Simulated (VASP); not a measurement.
# AgSb2 (Fm-3m) in VASP: further runs, part 2 of 2

VASP 6.6.1. The steps go on from the part before.

## 3. Single point, PBE (27.99 Å³/atom)

This run uses another cell than the first one, of 27.99 Å³/atom.

Contents of INCAR:

```
SYSTEM = AgSb2
PREC = Accurate ; ENCUT = 520
EDIFF = 1E-6 ; ISMEAR = 1
SIGMA = 0.15 ; LREAL = .False.
LASPH = .True. ; NELM = 60
ALGO = Normal ; ISIF = 2
LWAVE = .False. ; LCHARG = .False.
GGA = PE ; NBANDS = 18
```

Contents of KPOINTS:

```
regular mesh
0
Gamma
  12 12 12
  0 0 0
```

Contents of POSCAR:

```
AgSb2
1.0
    0.0000000000      3.4757414504      3.4757414504
    3.4757414504      0.0000000000      3.4757414504
    3.4757414504      3.4757414504      0.0000000000
Sb Ag
2 1
Direct
    0.2500000000      0.2500000000      0.2500000000
    0.7500000000      0.7500000000      0.7500000000
    0.0000000000      0.0000000000      0.0000000000
```

Potentials or basis: VASP PAW PBE potentials, release 64 (Sb, Ag).

Run with:

```
$ cat potpaw_PBE.64/Sb/POTCAR potpaw_PBE.64/Ag/POTCAR > POTCAR
$ mpirun -np 1 vasp_std > vasp.out
```

OUTCAR:

```text
SYSTEM = AgSb2
   PREC = Accurate
   ENCUT = 520
   EDIFF = 1E-6
   ISMEAR = 1
   LREAL = .False.
   LASPH = .True.
   NELM = 60
   ISIF = 2
   GGA = PE

 ion  position               nearest neighbor table
   1  0.250  0.250  0.250-   3 3.01   3 3.01   3 3.01   3 3.01   2 3.48   2 3.48   2 3.48   2 3.48
                             2 3.48   2 3.48
   2  0.750  0.750  0.750-   3 3.01   3 3.01   3 3.01   3 3.01   1 3.48   1 3.48   1 3.48   1 3.48
                             1 3.48   1 3.48
   3  0.000  0.000  0.000-   2 3.01   2 3.01   2 3.01   1 3.01   1 3.01   1 3.01   2 3.01   1 3.01

  LATTYP: Found a face centered cubic cell.
 ALAT       =     6.9514829008

  Lattice vectors:

 A1 = (   0.0000000000,   3.4757414504,   3.4757414504)
 A2 = (   3.4757414504,   0.0000000000,   3.4757414504)
 A3 = (   3.4757414504,   3.4757414504,   0.0000000000)

Analysis of symmetry for initial positions (statically):
=====================================================================
 Subroutine PRICEL returns:
 Original cell was already a primitive cell.

 Routine SETGRP: Setting up the symmetry group for a
 face centered cubic supercell.

 Subroutine GETGRP returns: Found 48 space group operations
 (whereof 48 operations were pure point group operations)
 out of a pool of 48 trial point group operations.
[... 162 lines left out ...]
  free energy    TOTEN  =       -10.57777189 eV

  energy without entropy =      -10.57777645  energy(sigma->0) =      -10.57777341

 E-fermi :   6.6041     XC(G=0):  -9.7419

 val. band max:        6.5781623817   @ k =  -0.3333   0.0833   0.0000
 cond. band min:       6.6159584353   @ k =   0.4167   0.0000   0.0000
 fundamental gap:      0.0377960536
 Fermi energy:         6.6040620620

 k-point     1 :       0.0000    0.0000    0.0000
  band No.  band energies     occupation
      1      -4.8479      2.00000
      2      -0.1464      2.00000
      3       1.0440      2.00000
      4       1.0440      2.00000
      5       1.0440      2.00000
      6       1.8052      2.00000
[... 481 lines left out ...]
      5       1.7697      2.00000
      6       1.7799      2.00000
[... 10 lines left out ...]
     17      14.2672      0.00000
     18      15.3742      0.00000

 [... further k-points ...]
[... 5 lines left out ...]
  --------------------------------------------------------------------------------------
  -------------------------------------------------------------------------------------
  Total       -0.9422618     -0.9422618     -0.9422618      0.0000000      0.0000000     -0.0000000
  in kB      -17.9766927    -17.9766927    -17.9766927      0.0000000      0.0000000     -0.0000000
  external PRESSURE =     -17.9766927 kB  Pullay stress =       0.0000000 kB

 VOLUME and BASIS-vectors are now :
 -----------------------------------------------------------------------------
  energy-cutoff  :      520.00
  volume of cell :       83.98
      direct lattice vectors                 reciprocal lattice vectors
     0.000000000  3.475741450  3.475741450    -0.143854198  0.143854198  0.143854198
     3.475741450  0.000000000  3.475741450     0.143854198 -0.143854198  0.143854198
     3.475741450  3.475741450  0.000000000     0.143854198  0.143854198 -0.143854198

 POSITION                                       TOTAL-FORCE (eV/Angst)
 -----------------------------------------------------------------------------------
      1.73787      1.73787      1.73787        -0.000000     -0.000000     -0.000000
      5.21361      5.21361      5.21361         0.000000      0.000000      0.000000
      0.00000      0.00000      0.00000        -0.000000     -0.000000      0.000000
 -----------------------------------------------------------------------------------
    total drift:                               -0.000000      0.000000      0.000000

  FREE ENERGIE OF THE ION-ELECTRON SYSTEM (eV)
  ---------------------------------------------------
  free  energy   TOTEN  =       -10.5777718864 eV

  energy  without entropy=      -10.5777764533  energy(sigma->0) =      -10.57777341
```

OSZICAR:

```text
N       E                     dE             d eps       ncg     rms          rms(c)
DAV:   1     0.100839258959E+03    0.10084E+03   -0.80103E+03  2608   0.941E+02
DAV:   2    -0.691791969488E+01   -0.10776E+03   -0.10420E+03  3080   0.193E+02
DAV:   3    -0.109240124744E+02   -0.40061E+01   -0.39716E+01  2974   0.391E+01
DAV:   4    -0.109590715699E+02   -0.35059E-01   -0.35040E-01  3046   0.392E+00
DAV:   5    -0.109596611170E+02   -0.58955E-03   -0.58953E-03  2980   0.509E-01    0.533E+00
DAV:   6    -0.106140298625E+02    0.34563E+00   -0.23163E+00  2808   0.171E+01    0.484E+00
DAV:   7    -0.105838556688E+02    0.30174E-01   -0.16624E-01  2696   0.437E+00    0.254E+00
DAV:   8    -0.105792579942E+02    0.45977E-02   -0.30505E-02  2774   0.148E+00    0.260E-01
DAV:   9    -0.105776875457E+02    0.15704E-02   -0.78767E-03  2782   0.102E+00    0.133E-01
DAV:  10    -0.105777628511E+02   -0.75305E-04   -0.38582E-04  2940   0.119E-01    0.487E-02
DAV:  11    -0.105777727939E+02   -0.99429E-05   -0.19599E-04  2842   0.150E-01    0.188E-02
DAV:  12    -0.105777718103E+02    0.98368E-06   -0.15906E-05  2772   0.350E-02    0.909E-03
DAV:  13    -0.105777718864E+02   -0.76127E-07   -0.29859E-06  2850   0.148E-02
   1 F= -.10577772E+02 E0= -.10577773E+02  d E =0.456689E-05
```

stdout:

```text
POSCAR found type information on POSCAR SbAg
 POSCAR found :  2 types and       3 ions
 scaLAPACK will be used
 LDA part: xc-table for (Slater+PW92), standard interpolation
 POSCAR, INCAR and KPOINTS ok, starting setup
 FFT: planning ... GRIDC
 FFT: planning ... GRID_SOFT
 FFT: planning ... GRID
 WAVECAR not read
 entering main loop
```

Wall time 51 s (1 thread of Intel Xeon 6975P-C (Granite Rapids), shared host); peak memory 0.3 GiB.

Results:

```
Free energy            : -10.5778 eV
Pressure               : -1.8 GPa
Band gap on the k mesh : zero (an odd number of electrons rules out a gap without spin polarisation)
```

Levels at points of the mesh, in eV from the Fermi level:
```
           k point  band 8  band 9  band 10  band 11  band 12  band 13
(0.00, 0.00, 0.00)   -0.65   -0.65    -0.65     0.98     0.98     0.98
(0.50, 0.00, 0.00)   -1.93   -1.59    -1.59    -1.05    -0.04    -0.04
(0.50, 0.50, 0.00)   -3.97   -3.59    -3.59     1.26     3.18     3.18
```

Caveat: spin-orbit coupling is left out, which moves the levels of the heavy elements.

The gap in the log of VASP goes by the Fermi energy; the results here count the filled bands.